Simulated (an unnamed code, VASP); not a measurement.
**BePtC3 in VASP and in the unnamed code**

```
CELL_PARAMETERS angstrom
3.60830 0.00000 0.00000
0.00000 3.60830 0.00000
0.00000 0.00000 3.60830
ATOMIC_POSITIONS crystal
Be 0.50000 0.50000 0.50000
Pt 0.00000 0.00000 0.00000
C 0.50000 0.50000 0.00000
C 0.00000 0.50000 0.50000
C 0.50000 0.00000 0.50000
```

Change from the starting cell: species swapped into the Rb3AuO type (Pm-3m, No. 221).

Alike in both runs: functional PBE; k mesh 4 × 4 × 4; occupations gaussian, width 0.1 eV; no spin polarisation.

The unnamed code relaxed the structure, and its values are those at the end. VASP's run is a single point on that final structure, the one shown.

|  | VASP | unnamed code |
| --- | --- | --- |
| version | VASP 6.6.1 | unnamed code |
| potentials or method | VASP PAW PBE potentials, release 64 (Be, Pt, C) | scalar-relativistic, plane waves, PAW |
| plane-wave cutoff (eV) | 520 | 420 |
| valence electrons in the cell | 24 | 32 |

|  | VASP | unnamed code | unnamed code less VASP |
| --- | --- | --- | --- |
| gap on the k mesh at the Fermi level (eV) | none | none | - |
| pressure (GPa) | -0.3 | -0.3 | -0.05 |

A gap of «none» marks a metal or a gap that the smearing closes. The two sets of potentials don't hold the same shells in valence.

Caveats: the k mesh is coarse (spacing up to 0.44 Å⁻¹), so the values aren't converged. Spin-orbit coupling is left out, which matters for the levels of Pt.

Run times:

|  | VASP | unnamed code |
| --- | --- | --- |
| wall time | not given | 7.6 s |
| run on | 1 core | 1 thread |
| processor | Intel Xeon 6975P-C (Granite Rapids) | Intel Xeon Platinum 8259CL (Skylake/Cascade Lake) |
| launch command | `mpirun -np 1 vasp_std > vasp.out` | `dft run input.yaml --threads 1 --pin off --max-ram 2048MiB --backend cpu --events-out ev --progress --plain --runs-dir out` |

Each time is that of a single run on a host shared with other jobs, which can slow it. The unnamed code's time covers its whole relaxation, of 6 steps. The unnamed code was a development build. These times show the scale of the cost.
